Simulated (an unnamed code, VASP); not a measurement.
# InAg2HgF6: VASP beside the unnamed code

Aim: how closely do two programs agree when they are given the same cell, functional and k mesh? The cell is invented: As first built, before any earlier steps moved the atoms (in the runner's words): it takes the Cs2InHgF6 structure with some of its atoms replaced by other elements, volume scaled by an estimate. It may not be a known or stable phase. The cell is taken from a series of VASP runs on this material, whose earlier steps may have relaxed, scaled or displaced it; both programs get it as it stands.

Main program and level: unnamed code; plane waves, with VASP 6.6.1 beside it; single point at r2SCAN.

## (1) The structure

The cell holds 80 atoms: 8 Hg, 8 In, 16 Ag and 48 F. Cell: a = 12.428 Å, b = 12.428 Å, c = 12.428 Å, α = 60.0°, β = 60.0°, γ = 60.0°. It derives from InAg2HgF6. As first built, before any earlier steps moved the atoms (in the runner's words): sites of the Cs2InHgF6 structure (space group 225) filled with other elements, volume scaled by an estimate.

## (2) the unnamed code: single point, r2SCAN

The unnamed code runs on its default PAW (the set named soft_2) files.

With cell and atoms fixed, the geometry can't cause a difference; cores, projectors, grids and the points listed under the comparison can.

input.yaml

```yaml
crystal:
  lattice:
    - [0.0, 8.7878855314, 8.7878855314]
    - [8.7878855314, 0.0, 8.7878855314]
    - [8.7878855314, 8.7878855314, 0.0]
  atoms:
    - { symbol: Hg, position: [0.25, 0.25, 0.25] }
    - { symbol: Hg, position: [0.25, 0.25, 0.75] }
    - { symbol: Hg, position: [0.25, 0.75, 0.25] }
    - { symbol: Hg, position: [0.25, 0.75, 0.75] }
    - { symbol: Hg, position: [0.75, 0.25, 0.25] }
    - { symbol: Hg, position: [0.75, 0.25, 0.75] }
    - { symbol: Hg, position: [0.75, 0.75, 0.25] }
    - { symbol: Hg, position: [0.75, 0.75, 0.75] }
    - { symbol: In, position: [0.0, 0.0, 0.0] }
    - { symbol: In, position: [0.0, 0.0, 0.5] }
    - { symbol: In, position: [0.0, 0.5, 0.0] }
    - { symbol: In, position: [0.0, 0.5, 0.5] }
    - { symbol: In, position: [0.5, 0.0, 0.0] }
    - { symbol: In, position: [0.5, 0.0, 0.5] }
    - { symbol: In, position: [0.5, 0.5, 0.0] }
    - { symbol: In, position: [0.5, 0.5, 0.5] }
    - { symbol: Ag, position: [0.375, 0.375, 0.375] }
    - { symbol: Ag, position: [0.375, 0.375, 0.875] }
    - { symbol: Ag, position: [0.375, 0.875, 0.375] }
    - { symbol: Ag, position: [0.375, 0.875, 0.875] }
    - { symbol: Ag, position: [0.875, 0.375, 0.375] }
    - { symbol: Ag, position: [0.875, 0.375, 0.875] }
    - { symbol: Ag, position: [0.875, 0.875, 0.375] }
    - { symbol: Ag, position: [0.875, 0.875, 0.875] }
    - { symbol: Ag, position: [0.125, 0.125, 0.125] }
    - { symbol: Ag, position: [0.125, 0.125, 0.625] }
    - { symbol: Ag, position: [0.125, 0.625, 0.125] }
    - { symbol: Ag, position: [0.125, 0.625, 0.625] }
    - { symbol: Ag, position: [0.625, 0.125, 0.125] }
    - { symbol: Ag, position: [0.625, 0.125, 0.625] }
    - { symbol: Ag, position: [0.625, 0.625, 0.125] }
    - { symbol: Ag, position: [0.625, 0.625, 0.625] }
    - { symbol: F, position: [0.3809504959, 0.1190495041, 0.1190495041] }
    - { symbol: F, position: [0.3809504959, 0.1190495041, 0.6190495041] }
    - { symbol: F, position: [0.3809504959, 0.6190495041, 0.1190495041] }
    - { symbol: F, position: [0.3809504959, 0.6190495041, 0.6190495041] }
    - { symbol: F, position: [0.8809504959, 0.1190495041, 0.1190495041] }
    - { symbol: F, position: [0.8809504959, 0.1190495041, 0.6190495041] }
    - { symbol: F, position: [0.8809504959, 0.6190495041, 0.1190495041] }
    - { symbol: F, position: [0.8809504959, 0.6190495041, 0.6190495041] }
    - { symbol: F, position: [0.1190495041, 0.1190495041, 0.3809504959] }
    - { symbol: F, position: [0.1190495041, 0.1190495041, 0.8809504959] }
    - { symbol: F, position: [0.1190495041, 0.6190495041, 0.3809504959] }
    - { symbol: F, position: [0.1190495041, 0.6190495041, 0.8809504959] }
    - { symbol: F, position: [0.6190495041, 0.1190495041, 0.3809504959] }
    - { symbol: F, position: [0.6190495041, 0.1190495041, 0.8809504959] }
    - { symbol: F, position: [0.6190495041, 0.6190495041, 0.3809504959] }
    - { symbol: F, position: [0.6190495041, 0.6190495041, 0.8809504959] }
    - { symbol: F, position: [0.1190495041, 0.3809504959, 0.3809504959] }
    - { symbol: F, position: [0.1190495041, 0.3809504959, 0.8809504959] }
    - { symbol: F, position: [0.1190495041, 0.8809504959, 0.3809504959] }
    - { symbol: F, position: [0.1190495041, 0.8809504959, 0.8809504959] }
    - { symbol: F, position: [0.6190495041, 0.3809504959, 0.3809504959] }
    - { symbol: F, position: [0.6190495041, 0.3809504959, 0.8809504959] }
    - { symbol: F, position: [0.6190495041, 0.8809504959, 0.3809504959] }
    - { symbol: F, position: [0.6190495041, 0.8809504959, 0.8809504959] }
    - { symbol: F, position: [0.1190495041, 0.3809504959, 0.1190495041] }
    - { symbol: F, position: [0.1190495041, 0.3809504959, 0.6190495041] }
    - { symbol: F, position: [0.1190495041, 0.8809504959, 0.1190495041] }
    - { symbol: F, position: [0.1190495041, 0.8809504959, 0.6190495041] }
    - { symbol: F, position: [0.6190495041, 0.3809504959, 0.1190495041] }
    - { symbol: F, position: [0.6190495041, 0.3809504959, 0.6190495041] }
    - { symbol: F, position: [0.6190495041, 0.8809504959, 0.1190495041] }
    - { symbol: F, position: [0.6190495041, 0.8809504959, 0.6190495041] }
    - { symbol: F, position: [0.3809504959, 0.1190495041, 0.3809504959] }
    - { symbol: F, position: [0.3809504959, 0.1190495041, 0.8809504959] }
    - { symbol: F, position: [0.3809504959, 0.6190495041, 0.3809504959] }
    - { symbol: F, position: [0.3809504959, 0.6190495041, 0.8809504959] }
    - { symbol: F, position: [0.8809504959, 0.1190495041, 0.3809504959] }
    - { symbol: F, position: [0.8809504959, 0.1190495041, 0.8809504959] }
    - { symbol: F, position: [0.8809504959, 0.6190495041, 0.3809504959] }
    - { symbol: F, position: [0.8809504959, 0.6190495041, 0.8809504959] }
    - { symbol: F, position: [0.3809504959, 0.3809504959, 0.1190495041] }
    - { symbol: F, position: [0.3809504959, 0.3809504959, 0.6190495041] }
    - { symbol: F, position: [0.3809504959, 0.8809504959, 0.1190495041] }
    - { symbol: F, position: [0.3809504959, 0.8809504959, 0.6190495041] }
    - { symbol: F, position: [0.8809504959, 0.3809504959, 0.1190495041] }
    - { symbol: F, position: [0.8809504959, 0.3809504959, 0.6190495041] }
    - { symbol: F, position: [0.8809504959, 0.8809504959, 0.1190495041] }
    - { symbol: F, position: [0.8809504959, 0.8809504959, 0.6190495041] }
hamiltonian:
  xc: r2scan
  pseudopotentials: { kind: paw }
kpoints:
  mp_grid: { grid: [3, 3, 3] }
scf:
  occupations: { method: methfessel_paxton, width: 0.2 }
  n_extra_bands: 24
output:
  forces: true
  stress: true
  eigenvalues: true
  write_density: true
  write_potential: true
  elf: true
  volumetric_format: npy
```

Launch:

```bash
dft run input.yaml --threads 16 --pin off --max-ram 36864MiB --backend cpu --events-out ev --progress --plain --runs-dir out
```

Numbers of over 12 decimals in the logs are rounded to 6 here.

Output:

```text
scf.n_extra_bands = 24 over 452 filled bands (N_el = 904.0): the run solves 476 bands
Engine: dft, aarch64-unknown-linux-gnu
Pseudopotentials: kind: paw
Pseudopotential: Hg, paw, valence charge 20, recommended cutoff 500 eV (meta_gga), Hg.paw
Pseudopotential: In, paw, valence charge 13, recommended cutoff 500 eV (meta_gga), In.paw
Pseudopotential: Ag, paw, valence charge 19, recommended cutoff 500 eV (meta_gga), Ag.paw
Pseudopotential: F, paw, valence charge 7, recommended cutoff 500 eV (meta_gga), F.paw
Functional definition: r2SCAN
  parameter k0 = 0.174
  parameter k1 = 0.065
  parameter a1 = 4.9479
  exchange = r2scan_x(k0 = k0, k1 = k1, a1 = a1)
  correlation = r2scan_c
Crystal: 80 atoms, lattice volume = 1357.323 Å³
Basis set: ecut = 500 eV, 34333 PW (Γ), exchange–correlation on 384×384×384 points (64 copies of the dense FFT grid, shifted against one another)
Bands: 476, of which v1, the nominal top of the filled ones, is band 452 counted from 1 (451 counted from 0)
Symmetry: 384 space group operations
Space group: Fm-3m (ITA 225), of the structure as read, at distance tolerance 1.1e-4 Å
k-points: 4 of 27
Non-local potential: Hg, projectors of the file, l = 0: 3, l = 1: 2, l = 2: 2, l = 3: 1
Non-local potential: In, projectors of the file, l = 0: 2, l = 1: 2, l = 2: 2, l = 3: 2
Non-local potential: Ag, projectors of the file, l = 0: 3, l = 1: 2, l = 2: 2, l = 3: 1
Non-local potential: F, projectors of the file, l = 0: 2, l = 1: 2, l = 2: 1
PAW form: soft (Blöchl's): semilocal exchange-correlation on the pseudo side does not see the compensation charge
PAW frozen core: Hg, regenerated for the run's functional (the file was generated under x = pbe(κ = 0.804, μ = 0.219515), c = pbe(β = 0.066725))
PAW frozen core: In, regenerated for the run's functional (the file was generated under x = pbe(κ = 0.804, μ = 0.219515), c = pbe(β = 0.066725))
PAW frozen core: Ag, regenerated for the run's functional (the file was generated under x = pbe(κ = 0.804, μ = 0.219515), c = pbe(β = 0.066725))
PAW frozen core: F, regenerated for the run's functional (the file was generated under x = pbe(κ = 0.804, μ = 0.219515), c = pbe(β = 0.066725))
PAW one-centre angular grid: Hg, 590 points (default); XC on 160 Gauss nodes
PAW one-centre angular grid: In, 590 points (default); XC on 289 of its mesh's 2783 points in the sphere
PAW one-centre angular grid: Ag, 590 points (default); XC on 160 Gauss nodes
PAW one-centre angular grid: F, 302 points (default); XC on 160 Gauss nodes
Initial density: superposition of atomic densities (neutral atoms: chi_scale 0, normalization atom), corrected by the library's trained network
Initial wavefunctions: pseudopotential atomic-orbital guess
Functional: x = r2scan, c = r2scan; τ floored in thin density (d = 2e-4 eV/Å³)
SCF iter   1: F=—  HF=-316038.145351 eV  |F-HF|=—  |Δ(HF+E_count)|=         —  Δρ=8.31e-3  dr2=7.41e-1  dr2_τ=1.71e0  ethr=1.77e-3  ⟨swp⟩=5.0  Hψ=7130  notcnv=0
preconditioner: auto → LDOS  [insulator: Δε(μ)=0.231 eV  Ē_g=10.771 eV  σ=0.200 eV  W_gap=0.77  n_scr=338 (ndim 8)  ℏωp=26.9 eV  f_vac=0.081  D(μ)=10.02/eV (n_scr^D=26)  ε∞_Penn≈7.2  β→1.0]
SCF iter   2: F=—  HF=-316038.911892 eV  |F-HF|=—  |Δ(HF+E_count)|=   7.67e-1  S|Δr|=    0.00e0  Δρ=6.31e-3  dr2=3.65e-1  dr2_τ=2.96e-2  ethr=8.20e-5  ⟨swp⟩=2.2  Hψ=3915  notcnv=0  defer=34
SCF iter   3: F=—  HF=-316038.797511 eV  |F-HF|=—  |Δ(HF+E_count)|=   1.14e-1  S|Δr|=    0.00e0  Δρ=1.78e-3  dr2=3.44e-2  dr2_τ=2.16e-3  ethr=4.04e-5  ⟨swp⟩=2.0  Hψ=3644  notcnv=0  defer=34
SCF iter   4: F=—  HF=-316038.786843 eV  |F-HF|=—  |Δ(HF+E_count)|=   1.07e-2  S|Δr|=    0.00e0  Δρ=3.55e-4  dr2=1.19e-3  dr2_τ=1.24e-4  ethr=3.81e-6  ⟨swp⟩=2.0  Hψ=3644  notcnv=0  defer=34
SCF iter   5: F=—  HF=-316038.786554 eV  |F-HF|=—  |Δ(HF+E_count)|=   2.89e-4  S|Δr|=    0.00e0  Δρ=5.20e-5  dr2=1.88e-5  dr2_τ=5.91e-6  ethr=1.31e-7  ⟨swp⟩=2.0  Hψ=3297  notcnv=0  defer=34
SCF iter   6: F=—  HF=-316038.782397 eV  |F-HF|=—  |Δ(HF+E_count)|=   4.16e-3  S|Δr|=    0.00e0  Δρ=1.33e-5  dr2=1.71e-6  dr2_τ=2.20e-7  ethr=2.08e-9  ⟨swp⟩=2.0  Hψ=3490  notcnv=0  defer=34
SCF iter   7: F=—  HF=-316038.782397 eV  |F-HF|=—  |Δ(HF+E_count)|=   2.62e-7  S|Δr|=    0.00e0  Δρ=3.41e-6  dr2=1.14e-7  dr2_τ=1.42e-8  ethr=1.89e-10  ⟨swp⟩=2.0  Hψ=3532  notcnv=0  defer=34
SCF iter   8: F=-316038.782397 eV  HF=-316038.782397 eV  |F-HF|=5.82e-10  |Δ(HF+E_count)|=   2.29e-8  S|Δr|=    0.00e0  Δρ=7.28e-7  dr2=5.63e-9  dr2_τ=6.41e-10  ethr=1.11e-11  ⟨swp⟩=12.8  Hψ=13177  notcnv=0
SCF 1 converged in 8 iterations: F = -316038.782397 eV  dr2 = 5.63e-9
  greatest PAW one-centre occupation: 1.003 electrons in one spin orbital (limit 2), on the Ag atom at site 31 (counted from 0), in its partial waves of l = 1
SCF converged after 8 iterations
Stability not checked: this state was not tested for a lower state beside it, because cold or Methfessel-Paxton smearing, or corrected tetrahedra, fill the levels in a way that the test cannot read (fill_not_monotonic; see scf.lower_state_search)
Free energy (F): -316038.782397 eV
Harris-Foulkes:  -316038.782397 eV  (|F-HF|=5.82e-10)
Internal energy: -316038.782350 eV  (E = F + TS)
E sigma→0 (E₀):  -316038.782385 eV
Entropy (-TS):   -0.000047 eV (-0.001 meV/atom)
Fermi energy:    7.702120 eV
--- Per-component energies (eV) ---
  E_band       = -12929.269109
  E_kinetic    = 25185.627018
  E_local      = -108799.721862  (includes V_loc(G=0)·N_el)
  E_nonlocal   = 8495.954454
  E_hartree    = 45310.024307
  E_xc         = -9823.302093
  E_vxc        = -12795.605269  (∫ρ·V_xc dr)
  E_paw        = -185890.377175  (= ΣΔE_a)
  E_vpaw       = -16555.510662  (= ΣTr[D̂ρ^β])
  E_aug_tail   = 0.053768  (compensation charges beyond the density's cutoff)
  E_vtau       = 919.880243  (kinetic-family band-sum trace: ∫τ·v_τ [+ j·A + Jᵃ·Aᵃ] dr)
  E_ewald      = -90513.917947
  E_core_change = -3.122820  (= ΣΔE_core)
  E_smearing   = -0.000047  (= −TS)
  E_closure    = -0.000000  (closes the sum)
  Σ components = -316038.782397   (vs F -316038.782397, Δ=0.00e0)
--- Forces (eV/Å), atoms counted from 1 ---
  atom   1  Hg     0.00000000     0.00000000    -0.00000000
  atom   2  Hg     0.00000000    -0.00000000     0.00000000
  atom   3  Hg     0.00000000    -0.00000000     0.00000000
  atom   4  Hg     0.00000000    -0.00000000    -0.00000000
  atom   5  Hg     0.00000000    -0.00000000    -0.00000000
  atom   6  Hg     0.00000000     0.00000000     0.00000000
  atom   7  Hg     0.00000000     0.00000000    -0.00000000
  atom   8  Hg     0.00000000    -0.00000000    -0.00000000
  atom   9  In     0.00000000     0.00000000     0.00000000
  atom  10  In     0.00000000     0.00000000     0.00000000
  atom  11  In     0.00000000    -0.00000000     0.00000000
  atom  12  In     0.00000000    -0.00000000     0.00000000
  atom  13  In     0.00000000    -0.00000000     0.00000000
  atom  14  In     0.00000000    -0.00000000    -0.00000000
  atom  15  In     0.00000000     0.00000000     0.00000000
  atom  16  In     0.00000000    -0.00000000    -0.00000000
  atom  17  Ag    -0.00000000    -0.00000000     0.00000000
  atom  18  Ag    -0.00000000    -0.00000000     0.00000000
  atom  19  Ag    -0.00000000    -0.00000000    -0.00000000
  atom  20  Ag    -0.00000000    -0.00000000    -0.00000000
  atom  21  Ag     0.00000000    -0.00000000     0.00000000
  atom  22  Ag    -0.00000000     0.00000000     0.00000000
  atom  23  Ag     0.00000000    -0.00000000    -0.00000000
  atom  24  Ag    -0.00000000    -0.00000000    -0.00000000
[...]
atom  73  F      0.00000000     0.00000000     0.29798404
  atom  74  F      0.00000000     0.00000000     0.29798404
  atom  75  F      0.00000000    -0.00000000     0.29798404
  atom  76  F      0.00000000     0.00000000     0.29798404
  atom  77  F      0.00000000     0.00000000     0.29798404
  atom  78  F      0.00000000     0.00000000     0.29798404
  atom  79  F      0.00000000     0.00000000     0.29798404
  atom  80  F      0.00000000     0.00000000     0.29798404
  max |Σ_I F_I| component: 4.00e-15 eV/Å
--- Stress (GPa, compression-positive) ---
       -1.415204       0.000000       0.000000
        0.000000      -1.415204      -0.000000
        0.000000       0.000000      -1.415204
  P = ⅓ Tr σ = -1.4152 GPa (-14.152 kbar)
--- Band table (eV) ---
  k-point 0: bands = [... 448 lower, 5.6900, 7.9068, 7.9068, 7.9068, 7.9068, 8.1951, 8.1951, 8.1951, ... 20 higher]
  k-point 1: bands = [... 448 lower, 6.0694, 6.9649, 7.8639, 7.8639, 7.8639, 8.1104, 8.1104, 8.1104, ... 20 higher]
  k-point 2: bands = [... 448 lower, 6.1956, 7.3570, 7.5284, 7.5284, 7.5284, 7.5284, 8.6807, 8.6807, ... 20 higher]
  k-point 3: bands = [... 448 lower, 6.6086, 6.9029, 6.9029, 7.6296, 7.6296, 8.3334, 8.4012, 8.4012, ... 20 higher]
```

Wall time 87 s (16 threads of Arm Neoverse N1, shared host); peak memory 16 GiB.

The run ends at a pressure of -1.42 GPa, with forces up to 0.30 eV/Å.

[end of part 1 of 2]

[Lines on the potential files, build, host, timing and source positions are cut from VASP's logs without a mark.]

[Logs are printed without paths, hosts, clocks, repeated set-up lines and the standing remarks that a program may print on its own settings, such as how far it seeks lower states.]

[Hosts, paths, dates, database ids (printed as entryN), source tags and the programs' standing remarks are cut or masked in the printed files.]
